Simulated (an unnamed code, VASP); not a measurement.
# Ti3N2Cl2 in two plane-wave programs

One calculation is typed for both programs; each brings its own data sets. How far apart do they land? Of the first pair: The structure shown is the start of the unnamed-code relaxation below; VASP solves that cell, so the two are compared at the walk's first step.

Method: plane waves, with VASP 6.6.1 beside it; PBEsol, in the unnamed code.

**1. The structure**

The cell holds 7 atoms: 2 Cl, 3 Ti and 2 N. Cell: a = 3.050 Å, b = 3.050 Å, c = 23.200 Å, α = 90.0°, β = 90.0°, γ = 120.0°. It derives from Ti3N2. Kind MXene sheet; termination Cl; lattice typed, then relaxed in the plane. Vacuum lies along c.

**2. The unnamed code: relaxation, PBEsol**

The unnamed code runs on its default PAW (the set named soft_2) files.

The two programs are compared at the cell with which this relaxation starts, whose forces are those of its first step.

Contents of input.yaml:

```yaml
crystal:
  lattice:
    - [3.05, 0.0, 0.0]
    - [-1.525, 2.6413774815, 0.0]
    - [0.0, 0.0, 23.2]
  atoms:
    - { symbol: Cl, position: [0.666666667, 0.333333333, 0.676724138] }
    - { symbol: Ti, position: [0.333333333, 0.666666667, 0.603448276], spin: -0.6 }
    - { symbol: "N", position: [0.0, 0.0, 0.551724138] }
    - { symbol: Ti, position: [0.666666667, 0.333333333, 0.5], spin: -0.6 }
    - { symbol: "N", position: [0.333333333, 0.666666667, 0.448275862] }
    - { symbol: Ti, position: [0.0, 0.0, 0.396551724], spin: -0.6 }
    - { symbol: Cl, position: [0.666666667, 0.333333333, 0.323275862] }
magnetization:
  spin_polarized: true
kpoints:
  mp_grid: { grid: [12, 12, 1] }
scf:
  occupations: { method: fermi_dirac, width: 0.05 }
  n_extra_bands: 8
hamiltonian:
  xc: pbesol
  pseudopotentials: { kind: paw }
output:
  forces: true
  write_potential: true
  volumetric_format: []
relax:
  f_tol: 0.03
  max_steps: 45
  cell: { fix: [c, alpha, beta] }
```

The run is started by

```
dft run input.yaml --threads 8 --pin off --max-ram 22528MiB --backend cpu --events-out ev --progress --plain --runs-dir out
```

Numbers of over 12 decimals in the logs are rounded to 6 here.

The program printed:

```text
scf.n_extra_bands = 8 over 30 filled bands (N_el = 60.0): the run solves 38 bands
Engine: dft, x86_64-unknown-linux-gnu
Pseudopotentials: kind: paw
Pseudopotential: Cl, paw, valence charge 7, recommended cutoff 420 eV (normal), Cl.paw
Pseudopotential: Ti, paw, valence charge 12, recommended cutoff 420 eV (normal), Ti.paw
Pseudopotential: N, paw, valence charge 5, recommended cutoff 420 eV (normal), N.paw
Functional definition: PBEsol
  exchange = pbesol_x
  correlation = pbesol_c
Crystal: 7 atoms, lattice volume = 186.904 Å³
Basis set: ecut = 420 eV, 3653 PW (Γ), exchange–correlation on 48×48×320 points (8 copies of the dense FFT grid, shifted against one another)
Bands: 38, of which v1, the nominal top of the filled ones, is band 30 counted from 1 (29 counted from 0)
Symmetry: 12 space group operations
Space group: P-3m1 (ITA 164), of the structure as read, at distance tolerance 5.7e-5 Å
Magnetic group: BNS 164.85 (UNI 1315), of the structure as read, at distance tolerance 5.7e-5 Å
k-points: 19 of 144
Non-local potential: Cl, projectors of the file, l = 0: 2, l = 1: 2, l = 2: 2
Non-local potential: Ti, projectors of the file, l = 0: 3, l = 1: 2, l = 2: 3, l = 3: 1
Non-local potential: N, projectors of the file, l = 0: 2, l = 1: 2, l = 2: 1
PAW form: soft (Blöchl's): semilocal exchange-correlation on the pseudo side does not see the compensation charge
PAW frozen core: Cl, regenerated for the run's functional, and the local potential with it (the file was generated under x = pbe(κ = 0.804, μ = 0.219515), c = pbe(β = 0.066725))
PAW frozen core: Ti, regenerated for the run's functional, and the local potential with it (the file was generated under x = pbe(κ = 0.804, μ = 0.219515), c = pbe(β = 0.066725))
PAW frozen core: N, regenerated for the run's functional, and the local potential with it (the file was generated under x = pbe(κ = 0.804, μ = 0.219515), c = pbe(β = 0.066725))
PAW one-centre angular grid: Cl, 110 points (default); XC on 64 Gauss nodes
PAW one-centre angular grid: Ti, 590 points (default); XC on 64 Gauss nodes
PAW one-centre angular grid: N, 110 points (default); XC on 64 Gauss nodes
Initial density: superposition of atomic densities (neutral atoms: chi_scale 0, normalization atom)
Starting moments: Σ|m| = 1.8 μB on 3 of 7 sites
Initial wavefunctions: pseudopotential atomic-orbital guess
Functional: x = pbesol(κ = 0.804, μ = 0.123457), c = pbesol(β = 0.046)
SCF iter   1: F=—  HF=-10319.317423 eV  |F-HF|=—  |Δ(HF+E_count)|=         —  Δρ=4.95e-2 (↑4.14e-2 ↓4.95e-2)  dr2=3.32e1  dr2_m=1.99e-1  M=-0.721 μB ∫|m|=0.868 μB  β_m=0.30  ethr=3.10e-3  ⟨swp⟩=8.1  Hψ=6935  notcnv=0
Mixer restart at iter 1: flushing history
preconditioner: auto → LDOS  [metal: Δε(μ)=0.011 eV  Ē_g=9.995 eV  σ=0.050 eV  W_gap=0.05  n_scr=16 (ndim 8)  ℏωp=16.3 eV  f_vac=0.513  D(μ)=2.89/eV (n_scr^D=12)]
spin=Collinear: LDOS preconditioning applied to the charge; magnetization (m = ρ↑ − ρ↓) channel mixes plain (no charge-response kernel on spin).
SCF iter   2: F=—  HF=-10314.523554 eV  |F-HF|=—  |Δ(HF+E_count)|=    4.79e0  Δρ=2.87e-2 (↑2.20e-2 ↓2.87e-2)  dr2=1.07e1  dr2_m=1.19e-1  M=-0.617 μB ∫|m|=0.744 μB  β_m=0.48  ethr=3.10e-3  ⟨swp⟩=3.4  Hψ=2985  notcnv=0  defer=47
SCF iter   3: F=—  HF=-10312.265540 eV  |F-HF|=—  |Δ(HF+E_count)|=    2.26e0  Δρ=6.71e-3 (↑6.71e-3 ↓6.15e-3)  dr2=1.12e-1  dr2_m=2.38e-2  M=-0.423 μB ∫|m|=0.511 μB  β_m=0.54  ethr=3.10e-3  ⟨swp⟩=3.8  Hψ=3614  notcnv=0  defer=36
SCF iter   4: F=—  HF=-10312.354672 eV  |F-HF|=—  |Δ(HF+E_count)|=         —  Δρ=5.87e-3 (↑4.01e-3 ↓5.87e-3)  dr2=3.71e-2  dr2_m=3.61e-2  M=-0.100 μB ∫|m|=0.175 μB  β_m=0.54  ethr=1.86e-4  ⟨swp⟩=3.9  Hψ=3001  notcnv=0  defer=31
SCF iter   5: F=—  HF=-10312.345446 eV  |F-HF|=—  |Δ(HF+E_count)|=   9.23e-3  Δρ=2.66e-3 (↑2.01e-3 ↓2.66e-3)  dr2=3.47e-3  dr2_m=8.61e-3  M=-0.060 μB ∫|m|=0.107 μB  β_m=0.77  ethr=6.19e-5  ⟨swp⟩=2.1  Hψ=2163  notcnv=0  defer=31
SCF iter   6: F=—  HF=-10312.346998 eV  |F-HF|=—  |Δ(HF+E_count)|=   1.55e-3  Δρ=8.12e-4 (↑8.12e-4 ↓4.56e-4)  dr2=2.77e-3  dr2_m=2.76e-4  M=-0.015 μB ∫|m|=0.029 μB  β_m=0.69  ethr=5.79e-6  ⟨swp⟩=2.5  Hψ=2987  notcnv=0  defer=31
SCF iter   7: F=—  HF=-10312.346415 eV  |F-HF|=—  |Δ(HF+E_count)|=   5.84e-4  Δρ=2.45e-4 (↑2.45e-4 ↓2.15e-4)  dr2=8.13e-5  dr2_m=7.80e-5  M=-0.007 μB ∫|m|=0.016 μB  β_m=0.85  ethr=4.62e-6  ⟨swp⟩=2.2  Hψ=2227  notcnv=0  defer=31
SCF iter   8: F=—  HF=-10312.346446 eV  |F-HF|=—  |Δ(HF+E_count)|=   3.10e-5  Δρ=6.30e-5 (↑6.30e-5 ↓5.35e-5)  dr2=1.81e-5  dr2_m=1.83e-6  M=-0.001 μB ∫|m|=0.002 μB  β_m=0.80  ethr=1.36e-7  ⟨swp⟩=2.9  Hψ=3003  notcnv=0  defer=31
SCF iter   9: F=—  HF=-10312.346448 eV  |F-HF|=—  |Δ(HF+E_count)|=   2.83e-6  Δρ=1.52e-5 (↑1.51e-5 ↓1.52e-5)  dr2=1.85e-6  dr2_m=1.98e-7  M=-0.000 μB ∫|m|=0.000 μB  β_m=0.76  ethr=3.02e-8  ⟨swp⟩=2.8  Hψ=2795  notcnv=0  defer=31
[...]
SCF iter   3: F=—  HF=-10312.532499 eV  |F-HF|=—  |Δ(HF+E_count)|=   4.28e-5  Δρ=1.67e-6 (↑1.67e-6 ↓1.66e-6)  dr2=1.57e-9  dr2_m=8.92e-12  M=0.000 μB ∫|m|=0.000 μB  β_m=0.51  ethr=9.77e-12  ⟨swp⟩=3.6  Hψ=2922  notcnv=0
SCF iter   4: F=—  HF=-10312.532508 eV  |F-HF|=—  |Δ(HF+E_count)|=   9.06e-6  Δρ=3.78e-7 (↑3.57e-7 ↓3.78e-7)  dr2=1.64e-9  dr2_m=2.20e-12  M=0.000 μB ∫|m|=0.000 μB  β_m=0.42  ethr=2.62e-12  ⟨swp⟩=3.5  Hψ=2769  notcnv=0
SCF iter   5: F=—  HF=-10312.532509 eV  |F-HF|=—  |Δ(HF+E_count)|=   6.30e-7  Δρ=1.53e-7 (↑1.53e-7 ↓1.45e-7)  dr2=4.55e-10  dr2_m=1.71e-12  M=0.000 μB ∫|m|=0.000 μB  β_m=0.35  ethr=2.62e-12  ⟨swp⟩=2.7  Hψ=2170  notcnv=0
SCF iter   6: F=—  HF=-10312.532509 eV  |F-HF|=—  |Δ(HF+E_count)|=   1.43e-7  Δρ=7.62e-8 (↑7.62e-8 ↓6.77e-8)  dr2=4.16e-11  dr2_m=8.78e-13  M=0.000 μB ∫|m|=0.000 μB  β_m=0.50  ethr=1.00e-12  ⟨swp⟩=2.4  Hψ=1936  notcnv=0
SCF iter   7: F=-10312.532509 eV  HF=-10312.532509 eV  |F-HF|=1.24e-8  |Δ(HF+E_count)|=   7.49e-8  Δρ=5.50e-8 (↑5.50e-8 ↓4.24e-8)  dr2=5.36e-11  dr2_m=1.93e-13  M=0.000 μB ∫|m|=0.000 μB  ethr=1.00e-12  ⟨swp⟩=7.9  Hψ=8035  notcnv=0
the starting moments were not kept: the SCF closed with an absolute magnetisation of 1.2e-6 μB, where they sum to 1.8 μB in size (3 sites). That is at most 0.1 of that sum. Measured as dr2_m measures the in/out step, that magnetisation stands 2.0e-13 eV from none, at or under the dr2_threshold of 7.0e-11 eV: it is no larger than a step whose dr2_m would equal this threshold.
SCF 13 converged in 7 iterations: F = -10312.532509 eV  dr2 = 5.36e-11
relax step  13: F+E_penalty+E_count = -10312.53250904 eV  Δ(F+E_penalty+E_count) = -1.610e-4 eV  max|allowed force component| = 6.867e-3 eV/Å  Δτ_max = 0.0000 Å  P = +0.026 GPa  Ω = 198.831 Å³  fix = [c, alpha, beta]  reactions: c +0.008 GPa  stress off target by 3.54e-2 GPa on what of the cell is left free  SCF on the basis re-selected at this cell (its energy is not comparable with the rows above)  (7 SCF iters)
basis re-selected at this cell: Δ(F+E_penalty+E_count) = -1.610e-4 eV, ΔP = +0.000 GPa vs the last step (what re-selecting the basis moved, of the pressure what is left beyond the Pulay correction that the steps carried, after the strain that the cell walked since its last selection, with what the two solves' SCF thresholds leave and, on support functions, any second-order correction that the steps lacked; it is no m [...]
WARN: The output density's exchange-correlation potential varies sharply where the density is thin. Do not read a vacuum level from v_tot or v_xc, or from such a field of the output density. On a cell that repeats whose density bears no net charge and no dipole along the vacuum's axis use v_es (v_loc + v_h of the components); under efield.dipole_correction with no amplitude use v_es + v_field, which holds any externa [...]
SCF converged after 7 iterations
Magnetization: 0.0000 μB (30.0000 up, 30.0000 down)
Absolute magnetization: 0.0000 μB (∫|ρ↑−ρ↓|, with the PAW one-centre terms)
Spin contamination: 0.0000 ħ² per cell (⟨S²⟩ above its minimum at these occupations)
Per-site moments (μB) at R_I (Å): [(-2.301204678075989e-8, 1.028902), (2.4717824184110334e-7, 0.839641), (-6.023394313464494e-8, 0.839641), (-2.1639327220776533e-7, 0.903238), (-6.023394307910847e-8, 0.839641), (2.4717824155304506e-7, 0.839641), (-2.3012046697961464e-8, 1.028902)]
Free energy (F): -10312.532509 eV
Harris-Foulkes:  -10312.532509 eV  (|F-HF|=1.24e-8)
Internal energy: -10312.514124 eV  (E = F + TS)
E sigma→0 (E₀):  -10312.523317 eV
Entropy (-TS):   -0.018385 eV (-2.626 meV/atom)
Fermi energy:    3.740344 eV
--- Per-component energies (eV) ---
  E_band       = -1000.968086
  E_kinetic    = 1411.557644
  E_local      = -63731.103012  (includes V_loc(G=0)·N_el)
  E_nonlocal   = 174.296434
  E_hartree    = 31227.759620
  E_xc         = -627.594229
  E_vxc        = -768.118205  (∫ρ·V_xc dr)
  E_paw        = -4595.259486  (= ΣΔE_a)
  E_vpaw       = -543.120156  (= ΣTr[D̂ρ^β])
  E_aug_tail   = 0.000760  (compensation charges beyond the density's cutoff)
  E_ewald      = 25827.196928
  E_core_change = 0.631215  (= ΣΔE_core)
  E_smearing   = -0.018385  (= −TS)
  E_closure    = -0.000000  (closes the sum)
  Σ components = -10312.532509   (vs F -10312.532509, Δ=0.00e0)
--- Forces (eV/Å), atoms counted from 1 ---
  atom   1  Cl    -0.00000000    -0.00000000    -0.00133471
  atom   2  Ti    -0.00000000     0.00000000     0.00686718
  atom   3  N      0.00000000    -0.00000000    -0.00380077
  atom   4  Ti     0.00000000     0.00000000     0.00000000
  atom   5  N      0.00000000     0.00000000     0.00380077
  atom   6  Ti     0.00000000    -0.00000000    -0.00686718
  atom   7  Cl     0.00000000     0.00000000     0.00133471
  max |Σ_I F_I| component: 1.85e-17 eV/Å
--- Stress (GPa, compression-positive) ---
        0.035443       0.000000       0.000000
        0.000000       0.035443      -0.000000
        0.000000      -0.000000       0.007602
  P = ⅓ Tr σ = 0.0262 GPa (0.262 kbar)
--- Band table (eV; the first three rows and the last of 38) ---
  k-point 0 ↑: bands = [... 26 lower, 0.8579, 0.8579, 2.6911, 2.6911, 3.8422, 3.8897, 3.8897, 4.6127, ... 4 higher]
  k-point 1 ↑: bands = [... 26 lower, 0.4767, 0.6926, 2.5969, 2.8387, 3.5589, 3.9901, 4.1824, 4.3534, ... 4 higher]
  k-point 2 ↑: bands = [... 26 lower, 0.2129, 0.3577, 2.2196, 3.1844, 3.4439, 4.2098, 4.2257, 4.3404, ... 4 higher]
  k-point 18 ↓: bands = [... 26 lower, -1.0603, -1.0603, 3.4220, 3.4220, 3.4643, 4.1494, 4.5663, 4.5663, ... 4 higher]
--- Relaxed structure (11 steps of the walk, 10 accepted, 2 SCFs on fresh bases) ---
  F+E_penalty+E_count = -10312.53250904 eV   max|allowed force component| = 6.867e-3 eV/Å   (the final SCF, on the basis selected at the relaxed cell)
  cell:  # Å, volume = 198.8311 Å³
    - [3.145813, 0, 0]
    - [-1.572906, 2.724354, 0]
    - [0, 0, 23.2]
  atoms:
    - { symbol: Cl, position: [0.666667, 0.333333, 0.666022] }
    - { symbol: Ti, position: [0.333333, 0.666667, 0.592330] }
    - { symbol: N, position: [1.2644262066295276e-17, -2.907726968487035e-17, 0.552719] }
    - { symbol: Ti, position: [0.666667, 0.333333, 0.5] }
    - { symbol: N, position: [0.333333, 0.666667, 0.447281] }
    - { symbol: Ti, position: [1.834345693315721e-17, -2.907726968487035e-17, 0.407670] }
    - { symbol: Cl, position: [0.666667, 0.333333, 0.333978] }
```

The job ended after 42 s (8 threads of Intel Xeon 6975P-C (Granite Rapids), shared host; peak memory 1 GiB).

The column dr2 measures how far the density is from self-consistency, as an energy; F and HF (Harris–Foulkes) agree once it is small.

[end of part 1 of 2]

[Lines on the potential files, build, host, timing and source positions are cut from VASP's logs without a mark.]

[Logs are printed without paths, hosts, clocks, repeated set-up lines and the standing remarks that a program may print on its own settings, such as how far it seeks lower states.]

[Hosts, paths, dates, database ids (printed as entryN), source tags and the programs' standing remarks are cut or masked in the printed files.]

[VASP runs that did not converge can be left out without a line of their own.]
